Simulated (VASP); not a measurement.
Data:

```
Mg2Si
1.0
    0.00000     3.23264     3.23264
    3.23264     0.00000     3.23264
    3.23264     3.23264     0.00000
Mg Si
2 1
Direct
  0.25000   0.25000   0.25000
  0.75000   0.75000   0.75000
  0.00000   0.00000   0.00000
```

Computed with optB88-vdW, VASP's PBE PAW potentials (set 64) (plane waves; VASP). Settings: 520 eV cut-off, 6×6×6 Γ-centred mesh, Gaussian smearing of 0.050 eV, potentials Mg Si.

Give the stress tensor in GPa (positive for a compressed cell).

```
-2.90   0.00   0.00
 0.00  -2.90   0.00
 0.00   0.00  -2.90
```
The pressure is its mean diagonal, -2.90 GPa.

The compound is Mg2Si in the antifluorite structure. This cell is one point of a volume scan, at 1.06 of the reference volume.
